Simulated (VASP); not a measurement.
Method: LDA (Ceperley-Alder, Perdew-Zunger), VASP's LDA PAW potentials (set 64) (plane waves; VASP 6.6.1).

VASP ran on this input.

**INCAR**
```
! general
SYSTEM  =  Li2S
PREC    =  Accurate
ENCUT   =  520
LREAL   =  .FALSE.
LASPH   =  .TRUE.
ICHARG  =  11

! electronic loop
EDIFF   =  1E-7
NELM    =  100
ALGO    =  Normal

! smearing
ISMEAR  =  0
SIGMA   =  0.05

! output
LWAVE   =  .FALSE.
LCHARG  =  .FALSE.
LORBIT  =  11
```

**POSCAR**
```
Li2S
3.9369830
  0.0000000000   0.7071068578   0.7071068578
  0.7071068578   0.0000000000   0.7071068578
  0.7071068578   0.7071068578   0.0000000000
Li S
2 1
direct
  0.2500000000   0.2500000000   0.2500000000
  0.7500000000   0.7500000000   0.7500000000
  0.0000000000   0.0000000000   0.0000000000
```

KPOINTS:
```
k-points along high-symmetry lines
15
Line-mode
Reciprocal
  0.000000   0.000000   0.000000 ! GAMMA
  0.500000   0.000000   0.500000 ! X

  0.500000   0.000000   0.500000 ! X
  0.625000   0.250000   0.625000 ! U

  0.375000   0.375000   0.750000 ! K
  0.000000   0.000000   0.000000 ! GAMMA

  0.000000   0.000000   0.000000 ! GAMMA
  0.500000   0.500000   0.500000 ! L

  0.500000   0.500000   0.500000 ! L
  0.500000   0.250000   0.750000 ! W

  0.500000   0.250000   0.750000 ! W
  0.500000   0.000000   0.500000 ! X
```

POTCAR, in this order: Li_sv S (LDA.64 set). Program: vasp_std. Read from the step before: CHGCAR.

Output

OUTCAR:
```
 ion  position               nearest neighbor table
   1  0.250  0.250  0.250-   3 2.41   3 2.41   3 2.41   3 2.41
   2  0.750  0.750  0.750-   3 2.41   3 2.41   3 2.41   3 2.41
   3  0.000  0.000  0.000-   2 2.41   2 2.41   2 2.41   1 2.41   2 2.41   1 2.41   1 2.41   1 2.41
  LATTYP: Found a face centered cubic cell.
 ALAT       =     5.5677353570
 Subroutine PRICEL returns:
 Original cell was already a primitive cell.
 Subroutine GETGRP returns: Found 48 space group operations
The static configuration has the point symmetry O_h .
The dynamic configuration has the point symmetry O_h .
 Subroutine INISYM returns: Found 48 space group operations
   k-points           NKPTS =     90   k-points in BZ     NKDIM =     90   number of bands    NBANDS=     10
   number of dos      NEDOS =    301   number of ions     NIONS =      3
   total plane-waves  NPLWV =  27000
   dimension x,y,z NGX =    30 NGY =   30 NGZ =   30
   dimension x,y,z NGXF=    60 NGYF=   60 NGZF=   60
   ions per type =               2   1
   PREC   = accura    normal or accurate (medium, high low for compatibility)
   ISTART =      0    job   : 0-new  1-cont  2-samecut
   ICHARG =     11    charge: 1-file 2-atom 10-const
   ISPIN  =      1    spin polarized calculation?
   LNONCOLLINEAR =      F non collinear calculations
   LSORBIT =      F    spin-orbit coupling
   INIWAV =      1    electr: 0-lowe 1-rand  2-diag
   ENCUT  =  520.0 eV  38.22 Ry    6.18 a.u.   7.32  7.32  7.32*2*pi/ulx,y,z
   NELM   =    100;   NELMIN=  2; NELMDL= -5     # of ELM steps
   EDIFF  = 0.1E-06   stopping-criterion for ELM
   LREAL  =      F    real-space projection
   NLSPLINE    = F    spline interpolate recip. space projectors
   LMAXMIX     =    2 max onsite mixed and CHGCAR
   VOSKOWN=      0    Vosko Wilk Nusair interpolation
   EDIFFG = 0.1E-05   stopping-criterion for IOM
   NSW    =      0    number of steps for IOM
   NBLOCK =      1;   KBLOCK =      1    inner block; outer block
   IBRION =     -1    ionic relax: 0-MD 1-quasi-New 2-CG
   NFREE  =      0    steps in history (QN), initial steepest desc. (CG)
   ISIF   =      2    stress and relaxation
   ISYM   =      2    0-nonsym 1-usesym 2-fastsym
   TEIN   =    0.0    initial temperature
...
```

### OSZICAR
```
       N       E                     dE             d eps       ncg     rms          rms(c)
DAV:   1     0.383916595775E+02    0.38392E+02   -0.57666E+03  1800   0.117E+03
DAV:   2    -0.663407388137E+01   -0.45026E+02   -0.43104E+02  2232   0.198E+02
DAV:   3    -0.121308068385E+02   -0.54967E+01   -0.54807E+01  3274   0.561E+01
DAV:   4    -0.123433847582E+02   -0.21258E+00   -0.21245E+00  2560   0.122E+01
DAV:   5    -0.123482866881E+02   -0.49019E-02   -0.49015E-02  2796   0.163E+00
DAV:   6    -0.123483677558E+02   -0.81068E-04   -0.81067E-04  2696   0.183E-01
DAV:   7    -0.123483700927E+02   -0.23368E-05   -0.23368E-05  2880   0.222E-02
DAV:   8    -0.123483701418E+02   -0.49176E-07   -0.49171E-07  2668   0.263E-03
   1 F= -.12348370E+02 E0= -.12348370E+02  d E =-.162298E-13
```

### OUTCAR
```
 val. band max:        1.8353291388   @ k =   0.0000   0.0000   0.0000

 cond. band min:       4.9504536474   @ k =   0.5000   0.0000   0.5000



 k-point     1 :       0.0000    0.0000    0.0000
  band No.  band energies     occupation
      1     -41.2614      2.00000
      2     -41.1984      2.00000
      3      -9.3266      2.00000
      4       1.8353      2.00000
      5       1.8353      2.00000
      6       1.8353      2.00000
      7       6.2694      0.00000
      8       7.8694      0.00000
      9       7.8694      0.00000
     10       7.8694      0.00000

 k-point     2 :       0.0357    0.0000    0.0357
  band No.  band energies     occupation
      1     -41.2612      2.00000
      2     -41.1984      2.00000
      3      -9.3195      2.00000
      4       1.7838      2.00000
      5       1.8065      2.00000
      6       1.8065      2.00000
      7       6.3292      0.00000
      8       7.8826      0.00000
      9       7.9183      0.00000
     10       7.9183      0.00000

 k-point     3 :       0.0714    0.0000    0.0714
  band No.  band energies     occupation
      1     -41.2603      2.00000
      2     -41.1991      2.00000
      3      -9.2986      2.00000
      4       1.6401      2.00000
      5       1.7236      2.00000
      6       1.7236      2.00000
      7       6.4908      0.00000
      8       7.9214      0.00000
      9       8.0609      0.00000
     10       8.0609      0.00000

 k-point     4 :       0.1071    0.0000    0.1071
  band No.  band energies     occupation
      1     -41.2589      2.00000
      2     -41.2002      2.00000
      3      -9.2645      2.00000
      4       1.4303      2.00000
      5       1.5966      2.00000
      6       1.5966      2.00000
      7       6.7023      0.00000
      8       7.9843      0.00000
      9       8.2873      0.00000
     10       8.2873      0.00000

 k-point     5 :       0.1429    0.0000    0.1429
  band No.  band energies     occupation
...
```

The density is held fixed in this step, so its total energy and stress have no physical meaning.

The compound is Li2S in the antifluorite structure. It was relaxed first, which changed the volume by -8 %.
